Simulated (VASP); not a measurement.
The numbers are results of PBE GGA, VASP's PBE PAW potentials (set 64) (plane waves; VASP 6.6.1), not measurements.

VASP ran on this input.

### KPOINTS
```
Automatic
0
gamma
 1 1 1
```

**INCAR**
```
! general
SYSTEM  = NiSi63
PREC    = Normal
ENCUT   = 400
LREAL   = Auto
LASPH   = .TRUE.
ISYM    = 0
NELECT  = 264.0

! electronic loop
EDIFF   = 1E-5
NELM    = 100
NELMIN  = 4
ALGO    = Fast
LMAXMIX = 4

! smearing
ISMEAR  = 0
SIGMA   = 0.05

! functional
GGA     = PE

! spin
ISPIN   = 2
MAGMOM  = 63*0.0 3.0

! ions
IBRION  = 2
NSW     = 60
ISIF    = 2
EDIFFG  = -0.03

! output
LWAVE   = .FALSE.
LCHARG  = .FALSE.
LORBIT  = 10
```

**POSCAR**
```
NiSi63
1
   10.9370747000     0.0000000000     0.0000000000
    0.0000000000    10.9370747000     0.0000000000
   -0.0000000000    -0.0000000000    10.9370747000
Si Ni
63 1
Direct
  0.5000000000   0.0000000000   0.0000000000
  0.6250000000   0.1250000000   0.1250000000
  0.7500000000   0.2500000000   0.0000000000
  0.8750000000   0.3750000000   0.1250000000
  0.7500000000   0.0000000000   0.2500000000
  0.8750000000   0.1250000000   0.3750000000
  0.0000000000   0.0000000000   0.0000000000
  0.1250000000   0.1250000000   0.1250000000
  0.2500000000   0.2500000000   0.0000000000
  0.3750000000   0.3750000000   0.1250000000
  0.5000000000   0.5000000000   0.0000000000
  0.6250000000   0.6250000000   0.1250000000
  0.7500000000   0.7500000000   0.0000000000
  0.8750000000   0.8750000000   0.1250000000
  0.2500000000   0.0000000000   0.2500000000
  0.3750000000   0.1250000000   0.3750000000
  0.5000000000   0.2500000000   0.2500000000
  0.6254290000   0.3793020000   0.3786580000
  0.7500000000   0.5000000000   0.2500000000
  0.8750000000   0.6250000000   0.3750000000
  0.5000000000   0.0000000000   0.5000000000
  0.6250000000   0.1250000000   0.6250000000
  0.7500000000   0.2500000000   0.5000000000
  0.8750000000   0.3750000000   0.6250000000
  0.7500000000   0.0000000000   0.7500000000
  0.8750000000   0.1250000000   0.8750000000
  0.0000000000   0.5000000000   0.0000000000
  0.1250000000   0.6250000000   0.1250000000
  0.2500000000   0.7500000000   0.0000000000
  0.3750000000   0.8750000000   0.1250000000
  0.0000000000   0.2500000000   0.2500000000
  0.1250000000   0.3750000000   0.3750000000
  0.2500000000   0.5000000000   0.2500000000
  0.3759740000   0.6267570000   0.3753710000
  0.5000000000   0.7500000000   0.2500000000
  0.6250000000   0.8750000000   0.3750000000
  0.0000000000   0.0000000000   0.5000000000
  0.1250000000   0.1250000000   0.6250000000
  0.2500000000   0.2500000000   0.5000000000
  0.3761170000   0.3793120000   0.6265250000
  0.6228090000   0.6212300000   0.6266010000
  0.7500000000   0.7500000000   0.5000000000
  0.8750000000   0.8750000000   0.6250000000
  0.2500000000   0.0000000000   0.7500000000
  0.3750000000   0.1250000000   0.8750000000
  0.5000000000   0.2500000000   0.7500000000
  0.6250000000   0.3750000000   0.8750000000
  0.7500000000   0.5000000000   0.7500000000
  0.8750000000   0.6250000000   0.8750000000
  0.0000000000   0.7500000000   0.2500000000
  0.1250000000   0.8750000000   0.3750000000
  0.0000000000   0.5000000000   0.5000000000
  0.1250000000   0.6250000000   0.6250000000
  0.2500000000   0.7500000000   0.5000000000
  0.3750000000   0.8750000000   0.6250000000
  0.0000000000   0.2500000000   0.7500000000
  0.1250000000   0.3750000000   0.8750000000
  0.2500000000   0.5000000000   0.7500000000
  0.3750000000   0.6250000000   0.8750000000
  0.5000000000   0.7500000000   0.7500000000
  0.6250000000   0.8750000000   0.8750000000
  0.0000000000   0.7500000000   0.7500000000
  0.1250000000   0.8750000000   0.8750000000
  0.4995110000   0.4974630000   0.5035510000
```

POTCAR, in this order: Si Ni (PBE.64 set). Program: vasp_gam.

The cell is charged, with a uniform compensating background. The supercell is sampled at Γ alone, which is coarse: total energies, pressure and levels can be off, energies of defects by several tenths of an eV.

Problem. What does the run give for the energy per atom (σ→0), cell moment?

Solution. 
```
Quantity                       Result
---------------------  --------------
energy per atom (σ→0)  -5.115 eV/atom
cell moment                   3.83 μB
```

OSZICAR:
```
...
   7 F= -.32738614E+03 E0= -.32735949E+03  d E =-.586959E-02  mag=     3.8354
       N       E                     dE             d eps       ncg     rms          rms(c)
DAV:   1    -0.327386918676E+03   -0.78497E-03   -0.43815E-02   728   0.394E-01    0.958E-02
RMM:   2    -0.327387093497E+03   -0.17482E-03   -0.18922E-03   668   0.104E-01    0.435E-02
RMM:   3    -0.327387157637E+03   -0.64139E-04   -0.47256E-04   680   0.644E-02    0.810E-02
RMM:   4    -0.327387115450E+03    0.42187E-04   -0.21072E-04   663   0.455E-02    0.219E-02
RMM:   5    -0.327387116375E+03   -0.92544E-06   -0.40898E-05   509   0.165E-02
   8 F= -.32738712E+03 E0= -.32736032E+03  d E =-.980392E-03  mag=     3.8261
```

The cell is a supercell with a defect, built from Si (diamond): Ni_Si, charge -2. The moment isn't a whole number because smearing leaves levels near the Fermi energy partly filled at Γ. Only one starting moment (3 μB on Ni) was run, so a state of lower spin and energy isn't ruled out, and the moment shouldn't be taken as that of the isolated defect.
